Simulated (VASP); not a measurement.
All values below come from LDA (Ceperley-Alder, Perdew-Zunger), VASP's LDA PAW potentials (set 64) (plane waves; VASP 6.6.1).

Input for VASP

File POSCAR:
```
MgB2
1
    1.5195523071    -2.6319413277     0.0000000000
    1.5195523071     2.6319413277     0.0000000000
    0.0000000000     0.0000000000     3.4301242393
Mg B
1 2
Direct
  0.0000000000   0.0000000000   0.0000000000
  0.3333330000   0.6666670000   0.5000000000
  0.6666670000   0.3333330000   0.5000000000
```

**KPOINTS**
```
k-points along high-symmetry lines
10
Line-mode
Reciprocal
  0.000000   0.000000   0.000000 ! GAMMA
  0.000000   0.500000   0.000000 ! M

  0.000000   0.500000   0.000000 ! M
 -0.333333   0.666667   0.000000 ! K

 -0.333333   0.666667   0.000000 ! K
  0.000000   0.000000   0.000000 ! GAMMA

  0.000000   0.000000   0.000000 ! GAMMA
  0.000000   0.000000   0.500000 ! A

  0.000000   0.000000   0.500000 ! A
  0.000000   0.500000   0.500000 ! L

  0.000000   0.500000   0.500000 ! L
 -0.333333   0.666667   0.500000 ! H

 -0.333333   0.666667   0.500000 ! H
  0.000000   0.000000   0.500000 ! A

  0.000000   0.500000   0.500000 ! L
  0.000000   0.500000   0.000000 ! M

 -0.333333   0.666667   0.500000 ! H
 -0.333333   0.666667   0.000000 ! K
```

**INCAR**
```
SIGMA  =  0.05
ENCUT  =  520   # plane-wave cut-off (eV)
LREAL  =  .False.   # projection in real space or not
LWAVE  =  .False.
LASPH  =  .True.   # aspherical one-centre terms
ICHARG  =  11
LCHARG  =  .False.
PREC  =  Accurate
EDIFF  =  1E-7
LORBIT  =  11
NELM  =  100   # most electronic steps
SYSTEM  =  MgB2
ALGO  =  Normal   # blocked Davidson
ISMEAR  =  0   # Gaussian
```

POTCAR, in this order: Mg B (LDA.64 set). Program: vasp_std. Read from the step before: CHGCAR.

What VASP printed:

**OUTCAR**
```
 ion  position               nearest neighbor table
   1  0.000  0.000  0.000-   2 2.45   3 2.45   2 2.45   3 2.45   3 2.45   3 2.45   2 2.45   2 2.45
                             3 2.45   3 2.45   2 2.45   2 2.45
   2  0.333  0.667  0.500-   3 1.75   3 1.75   3 1.75   1 2.45   1 2.45   1 2.45   1 2.45   1 2.45
                             1 2.45
   3  0.667  0.333  0.500-   2 1.75   2 1.75   2 1.75   1 2.45   1 2.45   1 2.45   1 2.45   1 2.45
                             1 2.45
  LATTYP: Found a hexagonal cell.
 ALAT       =     3.0391042046
 C/A-ratio  =     1.1286629245
 Subroutine PRICEL returns:
 Original cell was already a primitive cell.
 Subroutine GETGRP returns: Found 24 space group operations
The static configuration has the point symmetry D_6h.
The dynamic configuration has the point symmetry D_6h.
 Subroutine INISYM returns: Found 24 space group operations
   k-points           NKPTS =     90   k-points in BZ     NKDIM =     90   number of bands    NBANDS=      8
   number of dos      NEDOS =    301   number of ions     NIONS =      3
   total plane-waves  NPLWV =  16128
   dimension x,y,z NGX =    24 NGY =   24 NGZ =   28
   dimension x,y,z NGXF=    48 NGYF=   48 NGZF=   56
   ions per type =               1   2
   PREC   = accura    normal or accurate (medium, high low for compatibility)
   ISTART =      0    job   : 0-new  1-cont  2-samecut
   ICHARG =     11    charge: 1-file 2-atom 10-const
   ISPIN  =      1    spin polarized calculation?
   LNONCOLLINEAR =      F non collinear calculations
   LSORBIT =      F    spin-orbit coupling
   INIWAV =      1    electr: 0-lowe 1-rand  2-diag
   ENCUT  =  520.0 eV  38.22 Ry    6.18 a.u.   5.65  5.65  6.38*2*pi/ulx,y,z
   NELM   =    100;   NELMIN=  2; NELMDL= -5     # of ELM steps
   EDIFF  = 0.1E-06   stopping-criterion for ELM
   LREAL  =      F    real-space projection
   NLSPLINE    = F    spline interpolate recip. space projectors
   LMAXMIX     =    2 max onsite mixed and CHGCAR
   VOSKOWN=      0    Vosko Wilk Nusair interpolation
   EDIFFG = 0.1E-05   stopping-criterion for IOM
   NSW    =      0    number of steps for IOM
   NBLOCK =      1;   KBLOCK =      1    inner block; outer block
   IBRION =     -1    ionic relax: 0-MD 1-quasi-New 2-CG
   NFREE  =      0    steps in history (QN), initial steepest desc. (CG)
   ISIF   =      2    stress and relaxation
   ISYM   =      2    0-nonsym 1-usesym 2-fastsym
   TEIN   =    0.0    initial temperature
   TEBEG  =    0.0;   TEEND  =   0.0 temperature during run
   SMASS  =  -3.00    Nose mass-parameter (am)
   PSTRESS=    0.0 pullay stress
   NELECT =       8.0000    total number of electrons
   EFERMI =   0.00;   METHOD = LEGACY
   ISMEAR =     0;   SIGMA  =   0.05  broadening in eV -4-tet -1-fermi 0-gaus
   IALGO  =     38    algorithm
   LDIAG  =      T    sub-space diagonalisation (order eigenvalues)
   IMIX   =      4    mixing-type and parameters
     AMIX     =   0.40;   BMIX     =  1.00
     AMIX_MAG =   1.60;   BMIX_MAG =  1.00
     AMIN     =   0.10
   GGA     = CA    functional components
   VOSKOWN =     0    Vosko Wilk Nusair interpolation
   LHFCALC =     F    Hartree Fock is set to
   LHFONE  =     F    Hartree Fock one center treatment
   AEXX    =    0.0000 exact exchange contribution
   IVDW    =     0    specifies the selected vdW correction
   LEPSILON=     F    determine dielectric tensor
   LRPA    =     F    only Hartree local field effects (RPA)
  energy-cutoff  :      520.00
  volume of cell :       27.44
      direct lattice vectors                 reciprocal lattice vectors
     1.519552307 -2.631941328  0.000000000     0.329044283 -0.189973840  0.000000000
     1.519552307  2.631941328  0.000000000     0.329044283  0.189973840  0.000000000
     0.000000000  0.000000000  3.430124239     0.000000000  0.000000000  0.291534630
 k-point     1 :   0.0000 0.0000 0.0000  plane waves:     745
 k-point     2 :   0.0000 0.0556 0.0000  plane waves:     751
 k-point     3 :   0.0000 0.1111 0.0000  plane waves:     744
 k-point     4 :   0.0000 0.1667 0.0000  plane waves:     744
 k-point     5 :   0.0000 0.2222 0.0000  plane waves:     742
...
```

OSZICAR:
```
       N       E                     dE             d eps       ncg     rms          rms(c)
DAV:   1     0.437331251661E+01    0.43733E+01   -0.38993E+03  1504   0.837E+02
DAV:   2    -0.161816394257E+02   -0.20555E+02   -0.19395E+02  2048   0.103E+02
DAV:   3    -0.164341433897E+02   -0.25250E+00   -0.24798E+00  1808   0.139E+01
DAV:   4    -0.164347286290E+02   -0.58524E-03   -0.58521E-03  2152   0.567E-01
DAV:   5    -0.164347295089E+02   -0.87994E-06   -0.88034E-06  1904   0.158E-02
DAV:   6    -0.164347295134E+02   -0.44821E-08   -0.43152E-08  2144   0.783E-04
   1 F= -.16434730E+02 E0= -.16433752E+02  d E =-.195579E-02
```

### OUTCAR
```
 val. band max:        6.1664275817   @ k =  -0.3333   0.6667   0.1667

 cond. band min:       6.1932101968   @ k =  -0.0370   0.0741   0.5000



 k-point     1 :       0.0000    0.0000    0.0000
  band No.  band energies     occupation
      1      -6.9914      2.00000
      2       2.7130      2.00000
      3       5.9671      2.00000
      4       5.9671      2.00000
      5       7.6072      0.00000
      6      12.0252      0.00000
      7      12.0252      0.00000
      8      14.2738      0.00000

 k-point     2 :       0.0000    0.0556    0.0000
  band No.  band energies     occupation
      1      -6.9365      2.00000
      2       2.7661      2.00000
      3       5.6846      2.00000
      4       5.8296      2.00000
      5       7.6501      0.00000
      6      12.0162      0.00000
      7      12.2742      0.00000
      8      14.3708      0.00000

 k-point     3 :       0.0000    0.1111    0.0000
  band No.  band energies     occupation
      1      -6.7722      2.00000
      2       2.9252      2.00000
      3       4.9370      2.00000
      4       5.4782      2.00000
      5       7.7878      0.00000
      6      11.9120      0.00000
      7      12.9584      0.00000
      8      14.6656      0.00000

 k-point     4 :       0.0000    0.1667    0.0000
  band No.  band energies     occupation
      1      -6.4993      2.00000
      2       3.1883      2.00000
      3       3.9178      2.00000
      4       5.0284      2.00000
      5       8.0216      0.00000
      6      11.6791      0.00000
      7      13.9553      0.00000
      8      14.2761      0.00000

 k-point     5 :       0.0000    0.2222    0.0000
  band No.  band energies     occupation
      1      -6.1194      2.00000
      2       2.7779      2.00000
      3       3.5522      2.00000
      4       4.5699      2.00000
      5       8.3378      0.00000
      6      11.3955      0.00000
      7      13.2488      0.00000
      8      15.1643      0.00000
...
```

The density is held fixed in this step, so its total energy and stress have no physical meaning. The occupations and the band edges printed above them come from filling the k-points of the path alone, so they show neither the true Fermi level nor a gap: MgB2 is a metal, and its boron σ bands (bands 3 and 4 at Γ) are partly empty around Γ. Take the Fermi level from the self-consistent run on a full mesh.

The compound is MgB2 in the AlB2 type structure. It was relaxed first, which changed the volume by -6 %.
